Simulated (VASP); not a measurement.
All values below come from PBE GGA, VASP's PBE PAW potentials (set 64) (plane waves; VASP).

A VASP calculation is set up with these files.

**INCAR**
```
# general
SYSTEM =PbO
PREC   =Accurate
ENCUT  =620   # plane-wave cut-off (eV)
LREAL  =.FALSE.   # projection in real space or not
LASPH  =.TRUE.

# electronic loop
EDIFF  =1E-6   # SCF stop (eV)
NELM   =100   # most electronic steps
ALGO   =Normal   # blocked Davidson
LMAXMIX=4   # l cut-off of mixed one-centre charges

# smearing
ISMEAR =0
SIGMA  =0.05   # width (eV)

# functional
GGA    =PE

# ions
IBRION =2   # conjugate gradients
NSW    =40   # most ionic steps
ISIF   =3   # ions, shape and volume
EDIFFG =-0.02   # ionic stop
PSTRESS=200

# output
LWAVE  =.FALSE.
LCHARG =.FALSE.
```

File KPOINTS:
```
Automatic
0
G
6 6 6
```

File POSCAR:
```
PbO
1
    4.0206554650     0.0000000000     0.0000000000
    0.0000000000     4.0206554650    -0.0000000000
    0.0000000000    -0.0000000000     3.7517640304
Pb O
2 2
Direct
  0.5000000000   0.0000000000   0.7002916098
  0.0000000000   0.5000000000   0.2997083902
  0.5000000000   0.5000000000   0.0000000000
  0.0000000000   0.0000000000   0.0000000000
```

POTCAR, in this order: Pb_d O (PBE.64 set). Program: vasp_std.

Without a dispersion term in the relaxation, distances and binding between the weakly bound layers, chains or molecules are unreliable, and so is what depends on them. Unless said otherwise, spin-orbit coupling is left out, though it shifts the bands of the heavy elements here.

Task: What does the run give for the energy per atom (σ→0), band gap (on the k-mesh)?

Result: 
energy per atom (σ→0): -5.093 eV/atom
band gap (on the k-mesh): 0.37 eV

File OSZICAR:
```
...
DAV:   8    -0.203924324659E+02    0.36509E-02   -0.51996E-01  2440   0.568E+00    0.102E+00
DAV:   9    -0.203712233971E+02    0.21209E-01   -0.11308E-01  3096   0.317E+00    0.147E-01
DAV:  10    -0.203724792631E+02   -0.12559E-02   -0.96553E-03  2040   0.717E-01    0.330E-02
DAV:  11    -0.203725334531E+02   -0.54190E-04   -0.31363E-04  2944   0.150E-01    0.213E-02
DAV:  12    -0.203725275398E+02    0.59133E-05   -0.16175E-05  2584   0.482E-02    0.559E-03
DAV:  13    -0.203725261215E+02    0.14183E-05   -0.20019E-06  1584   0.158E-02    0.159E-03
DAV:  14    -0.203725262201E+02   -0.98637E-07   -0.75534E-07  1112   0.152E-02
   1 F= -.12801606E+02 E0= -.12801606E+02  d E =-.128016E+02
```

The compound is PbO in the litharge structure. It was relaxed first under an external pressure of 20 GPa, with its tetragonal symmetry kept, so this needn't be the stable phase at that pressure. With PSTRESS set, F and E0 in the last line of OSZICAR include the pressure-volume term, so they are enthalpies; the energy per atom above leaves that term out.
